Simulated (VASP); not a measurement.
# Cr2CuGe2O8 (P-1) in VASP: single point with PBEsol

Aim: the single point of Cr2CuGe2O8 with PBEsol.

Program: VASP 6.6.1. These are calculated values, not measurements. Logs are shortened: lines on timing, memory, paths and dates and some standing lists are left out, and cuts for length are marked.

## 1. The crystal as given

The typed cell holds 13 atoms: a = 4.901 Å, b = 6.500 Å, c = 5.104 Å, α = 111.00°, β = 112.50°, γ = 86.00°.

The cell was built by a generator and needn't be a form met in nature.

## 2. Single point, PBEsol

File INCAR:

```
PREC = Accurate
ENCUT = 520
EDIFF = 1E-6
ISMEAR = -1
SIGMA = 0.0153
LREAL = F
LASPH = T
NELM = 100
ALGO = Fast
ISIF = 2
LWAVE = F
LCHARG = F
GGA = PS
NBANDS = 68
```

File KPOINTS:

```
Automatic mesh
0
Gamma
  4 3 4
  0.5 0.5 0
```

File POSCAR:

```
Cr2CuGe2O8
1.0
    4.9013416900      0.0000000000      0.0000000000
    0.4534078400      6.4839830400      0.0000000000
   -1.9530450900     -1.6968462200      4.3991611200
Cr Cu Ge O
2 1 2 8
Direct
    0.2332000000      0.1855000000      0.7420000000
    0.7668000000      0.8145000000      0.2580000000
    0.5000000000      0.5000000000      0.5000000000
    0.8607000000      0.2785000000      0.1360000000
    0.1393000000      0.7215000000      0.8640000000
    0.1800000000      0.3420000000      0.1230000000
    0.8200000000      0.6580000000      0.8770000000
    0.8920000000      0.1160000000      0.3390000000
    0.1080000000      0.8840000000      0.6610000000
    0.6500000000      0.1630000000      0.7550000000
    0.3500000000      0.8370000000      0.2450000000
    0.7480000000      0.5270000000      0.2830000000
    0.2520000000      0.4730000000      0.7170000000
```

Potentials or basis: VASP PAW PBE potentials, release 64 (Cr_pv, Cu, Ge_d, O).

The run is started by

```console
$ cat potpaw_PBE.64/Cr_pv/POTCAR potpaw_PBE.64/Cu/POTCAR potpaw_PBE.64/Ge_d/POTCAR potpaw_PBE.64/O/POTCAR > POTCAR
$ mpirun -np 1 vasp_std > vasp.out
```

OUTCAR:

```text
PREC = Accurate
   ENCUT = 520
   EDIFF = 1E-6
   ISMEAR = -1
   LREAL = F
   LASPH = T
   NELM = 100
   ISIF = 2
   GGA = PS

 ion  position               nearest neighbor table
   1  0.233  0.185  0.742-  13 1.93   9 1.94   6 1.95   8 2.01  10 2.02   4 2.92   2 3.05
   2  0.767  0.815  0.258-  12 1.93   8 1.94   7 1.95   9 2.01  11 2.02   5 2.92   1 3.05
   3  0.500  0.500  0.500-   6 1.93   7 1.93  12 1.98  13 1.98
   4  0.861  0.279  0.136-  12 1.67   6 1.68   8 1.69  10 1.71   1 2.92
   5  0.139  0.721  0.864-  13 1.67   7 1.68   9 1.69  11 1.71   2 2.92
   6  0.180  0.342  0.123-   4 1.68   3 1.93   1 1.95
   7  0.820  0.658  0.877-   5 1.68   3 1.93   2 1.95
   8  0.892  0.116  0.339-   4 1.69   2 1.94   1 2.01
   9  0.108  0.884  0.661-   5 1.69   1 1.94   2 2.01
  10  0.650  0.163  0.755-   4 1.71   1 2.02
  11  0.350  0.837  0.245-   5 1.71   2 2.02
  12  0.748  0.527  0.283-   4 1.67   2 1.93   3 1.98
  13  0.252  0.473  0.717-   5 1.67   1 1.93   3 1.98

  LATTYP: Found a triclinic cell.
 ALAT       =    12.5199875290
 B/A-ratio  =     1.0116670839
 C/A-ratio  =     1.0496295478
 COS(alpha) =     0.0005946663
 COS(beta)  =     0.5537477105
 COS(gamma) =     0.8303067046

  Lattice vectors:

 A1 = (   8.3540240300,  -3.0902906000,  -8.7983222400)
 A2 = (  11.7557284700,   1.6968462200,  -4.3991611200)
 A3 = (  -1.9020671900,  -9.5742736400,  -8.7983222400)

Analysis of symmetry for initial positions (statically):
=====================================================================
 Subroutine PRICEL returns:
 Original cell was already a primitive cell.

 Routine SETGRP: Setting up the symmetry group for a
 triclinic supercell.

 Subroutine GETGRP returns: Found  2 space group operations
 (whereof  2 operations were pure point group operations)
 out of a pool of  2 trial point group operations.

The static configuration has the point symmetry S_2 .

Analysis of symmetry for dynamics (positions and initial velocities):
=====================================================================
 Subroutine PRICEL returns:
 Original cell was already a primitive cell.

 Routine SETGRP: Setting up the symmetry group for a
 triclinic supercell.

 Subroutine GETGRP returns: Found  2 space group operations
 (whereof  2 operations were pure point group operations)
 out of a pool of  2 trial point group operations.

The dynamic configuration has the point symmetry S_2 .

 Subroutine INISYM returns: Found  2 space group operations
 (whereof  2 operations are pure point group operations),
 and found     1 'primitive' translations

----------------------------------------------------------------------------------------

                                     Primitive cell

  volume of cell :     139.8063

  direct lattice vectors                    reciprocal lattice vectors
     4.901341690  0.000000000  0.000000000     0.204025767 -0.014266984  0.085075912
     0.453407840  6.483983040  0.000000000     0.000000000  0.154226190  0.059488189
    -1.953045090 -1.696846220  4.399161120     0.000000000  0.000000000  0.227316066

  length of vectors
     4.901341690  6.499816515  5.103556679     0.221512915  0.165301429  0.227316066

  position of ions in fractional coordinates (direct lattice)
     0.233200000  0.185500000  0.742000000
     0.766800000  0.814500000  0.258000000
     0.500000000  0.500000000  0.500000000
     0.860700000  0.278500000  0.136000000
     0.139300000  0.721500000  0.864000000
     0.180000000  0.342000000  0.123000000
     0.820000000  0.658000000  0.877000000
     0.892000000  0.116000000  0.339000000
     0.108000000  0.884000000  0.661000000
     0.650000000  0.163000000  0.755000000
     0.350000000  0.837000000  0.245000000
     0.748000000  0.527000000  0.283000000
     0.252000000  0.473000000  0.717000000

  ion indices of the primitive-cell ions
   primitive index   ion index
                 1           1
                 2           2
                 3           3
                 4           4
                 5           5
                 6           6
                 7           7
                 8           8
                 9           9
                10          10
                11          11
                12          12
                13          13

----------------------------------------------------------------------------------------

 KPOINTS: Automatic mesh

Automatic generation of k-mesh.
 Grid dimensions read from file:
 generate k-points for:    4    3    4

 Generating k-lattice:

  Cartesian coordinates                     Fractional coordinates (reciprocal lattice)
     0.051006442 -0.003566746  0.021268978     0.250000000  0.000000000  0.000000000
     0.000000000  0.051408730  0.019829396     0.000000000  0.333333333  0.000000000
     0.000000000  0.000000000  0.056829017     0.000000000  0.000000000  0.250000000

  Length of vectors
     0.055378229  0.055100476  0.056829017

  Shift w.r.t. Gamma in fractional coordinates (k-lattice)
     0.500000000  0.500000000  0.000000000

 Subroutine IBZKPT returns following result:
 ===========================================

 Found     24 irreducible k-points:

 Following reciprocal coordinates:
            Coordinates               Weight
  0.125000  0.166667 -0.000000      2.000000
  0.375000  0.166667  0.000000      2.000000
 -0.375000  0.166667  0.000000      2.000000
 -0.125000  0.166667  0.000000      2.000000
  0.125000  0.500000  0.000000      2.000000
  0.375000  0.500000  0.000000      2.000000
[... 16 lines left out ...]
  0.125000  0.500000  0.500000      2.000000
  0.375000  0.500000  0.500000      2.000000
   k-points           NKPTS =     24   k-points in BZ     NKDIM =     24   number of bands    NBANDS=     68
   number of dos      NEDOS =    301   number of ions     NIONS =     13
   total plane-waves  NPLWV =  69120
   dimension x,y,z NGX =    36 NGY =   48 NGZ =   40
   dimension x,y,z NGXF=    72 NGYF=   96 NGZF=   80
   ions per type =               2   1   2   8
   NGX,Y,Z   is equivalent  to a cutoff of  12.21, 12.28, 13.03 a.u.
   NGXF,Y,Z  is equivalent  to a cutoff of  24.42, 24.55, 26.06 a.u.
 SYSTEM =  unknown system
   PREC   = accura    normal or accurate (medium, high low for compatibility)
   ISTART =      0    job   : 0-new  1-cont  2-samecut
   ICHARG =      2    charge: 1-file 2-atom 10-const
   ISPIN  =      1    spin polarized calculation?
   LNONCOLLINEAR =      F non collinear calculations
   LSORBIT =      F    spin-orbit coupling
   LASPH  =      T    aspherical Exc in radial PAW
   ENCUT  =  520.0 eV  38.22 Ry    6.18 a.u.   9.11 12.09  9.49*2*pi/ulx,y,z
   NELM   =    100;   NELMIN=  2; NELMDL= -5     # of ELM steps
   EDIFF  = 0.1E-05   stopping-criterion for ELM
   LREAL  =      F    real-space projection
   EDIFFG = 0.1E-04   stopping-criterion for IOM
   NSW    =      0    number of steps for IOM
   IBRION =     -1    ionic relax: 0-MD 1-quasi-New 2-CG
   NFREE  =      0    steps in history (QN), initial steepest desc. (CG)
   ISIF   =      2    stress and relaxation
   ISYM   =      2    0-nonsym 1-usesym 2-fastsym
   POTIM  = 0.5000    time-step for ionic-motion
   TEBEG  =    0.0;   TEEND  =   0.0 temperature during run
   PSTRESS=    0.0 pullay stress
   NELECT =     111.0000    total number of electrons
   NUPDOWN=      -1.0000    fix difference up-down
   EMIN   =  10.00;   EMAX   =-10.00  energy-range for DOS
   EFERMI =   0.00;   METHOD = LEGACY
   ISMEAR =    -1;   SIGMA  =   0.02  broadening in eV -4-tet -1-fermi 0-gaus
   EFERMI_NEDOS =   21; number of points for ismear=-14 and -15
   IALGO  =     68    algorithm
   IMIX   =      4    mixing-type and parameters
     AMIX     =   0.40;   BMIX     =  1.00
     AMIX_MAG =   1.60;   BMIX_MAG =  1.00
  volume/ion in A,a.u.               =      10.75        72.57
  Fermi-wavevector in a.u.,A,eV,Ry     =   1.515911  2.864656 31.265983  2.297985
  Thomas-Fermi vector in A             =   2.625371
   LORBIT       =      0    0 simple, 1 ext, 2 COOP (PROOUT), +10 PAW based schemes
   GGA     = PS    functional components
   LHFCALC =     F    Hartree Fock is set to
   AEXX    =    0.0000 exact exchange contribution
   IVDW    =     0    specifies the selected vdW correction
   LEPSILON=     F    determine dielectric tensor
   LRPA    =     F    only Hartree local field effects (RPA)
 non-spin polarized calculation
 RMM-DIIS sequential band-by-band and
  energy-cutoff  :      520.00
  volume of cell :      139.81
 maximum number of plane-waves:      3780
   NGX = 19   NGY = 25   NGZ = 19

 number of electron     110.9999985 magnetization

 Free energy of the ion-electron system (eV)
  ---------------------------------------------------
  ext. energy  EPLUGINS =         0.00000000
  ---------------------------------------------------
  free energy    TOTEN  =       -90.90952426 eV

  energy without entropy =      -90.89465009  energy(sigma->0) =      -90.90208718

 E-fermi :   5.8365     XC(G=0): -11.5855

 val. band max:        5.8229938977   @ k =  -0.1250   0.1667   0.2500
 cond. band min:       5.8387435765   @ k =  -0.1250  -0.1667   0.2500
 fundamental gap:      0.0157496788
 Fermi energy:         5.8365067830

 k-point     1 :       0.1250    0.1667   -0.0000
  band No.  band energies     occupation
      1     -38.2703      2.00000
      2     -38.2685      2.00000
      3     -38.1329      2.00000
      4     -38.0899      2.00000
      5     -37.8605      2.00000
      6     -37.8589      2.00000
[... 59 lines left out ...]
     66      12.2044      0.00000
     67      12.8178      0.00000
[... 1608 lines left out ...]
     66      11.5884      0.00000
     67      12.1125      0.00000
 [bands above 67 left out]

------------------------ aborting loop because EDIFF is reached ----------------------------------------

  FORCE on cell =-STRESS in cart. coord.  units (eV):
  Direction    XX          YY          ZZ          XY          YZ          ZX
  --------------------------------------------------------------------------------------
  -------------------------------------------------------------------------------------
  Total        8.5012330      9.7920811      6.5775227      0.1790576     -1.6980992     -0.1966867
  in kB       97.4239612    112.2170546     75.3782793      2.0519962    -19.4601835     -2.2540252
  external PRESSURE =      95.0064317 kB  Pullay stress =       0.0000000 kB

 VOLUME and BASIS-vectors are now :
 -----------------------------------------------------------------------------
  energy-cutoff  :      520.00
  volume of cell :      139.81
      direct lattice vectors                 reciprocal lattice vectors
     4.901341690  0.000000000  0.000000000     0.204025767 -0.014266984  0.085075912
     0.453407840  6.483983040  0.000000000     0.000000000  0.154226190  0.059488189
    -1.953045090 -1.696846220  4.399161120     0.000000000  0.000000000  0.227316066

 POSITION                                       TOTAL-FORCE (eV/Angst)
 -----------------------------------------------------------------------------------
     -0.22206     -0.05628      3.26418         0.182729      0.238013     -0.960200
      3.62376      4.84342      1.13498        -0.182729     -0.238013      0.960200
      1.70085      2.39357      2.19958        -0.000000      0.000000      0.000000
      4.07924      1.57502      0.59829        -0.261258      0.068814     -1.372744
     -0.67754      3.21212      3.80088         0.261258     -0.068814      1.372744
      0.79708      2.00881      0.54110         4.421933     -0.133814     -1.062733
      2.60462      2.77833      3.85806        -4.421933      0.133814      1.062733
      3.76251      0.17691      1.49132        -0.354561     -2.722686      1.541949
     -0.36081      4.61023      2.90785         0.354561      2.722686     -1.541949
      1.78523     -0.22423      3.32137        -2.740947     -0.526091     -0.787557
      1.61648      5.01137      1.07779         2.740947      0.526091      0.787557
      3.35244      2.93685      1.24496        -1.848751      2.655847      1.670267
      0.04927      1.85029      3.15420         1.848751     -2.655847     -1.670267
 -----------------------------------------------------------------------------------
    total drift:                                0.000000      0.000000     -0.000000

  FREE ENERGIE OF THE ION-ELECTRON SYSTEM (eV)
  ---------------------------------------------------
  free  energy   TOTEN  =       -90.9095242640 eV

  energy  without entropy=      -90.8946500888  energy(sigma->0) =      -90.90208718
```

Wall time 7 min (1 thread of Intel Xeon Platinum 8375C at 2.90GHz (Ice Lake), shared host); peak memory 0.37 GiB.

Results:

* Free energy: -90.9095 eV
* Pressure: 9.5 GPa
* Largest force: 4.550 eV/Å
* Band gap on the k mesh: none (metal or under the smearing width)

Forces on the atoms (eV/Å):
```
Cr   0.183  0.238 -0.960
Cr  -0.183 -0.238  0.960
Cu   0.000  0.000  0.000
Ge  -0.261  0.069 -1.373
Ge   0.261 -0.069  1.373
O    4.422 -0.134 -1.063
O   -4.422  0.134  1.063
O   -0.355 -2.723  1.542
O    0.355  2.723 -1.542
O   -2.741 -0.526 -0.788
O    2.741  0.526  0.788
O   -1.849  2.656  1.670
O    1.849 -2.656 -1.670
```

Stress tensor (GPa, compression positive):
```
 9.74  0.21 -0.23
 0.21 11.22 -1.95
-0.23 -1.95  7.54
```

Caveat: the PAW data sets were made with another functional, which shifts forces and pressure a little; an odd number of electrons without spin polarisation forces a metal; a magnetic or distorted state may lie lower; the run has no spin polarisation; semilocal functionals often make such compounds metallic where correlation or magnetic order opens a gap, which also shifts bond lengths. Spin polarisation is off, so any magnetic state and its effect on volume and gap are missing.
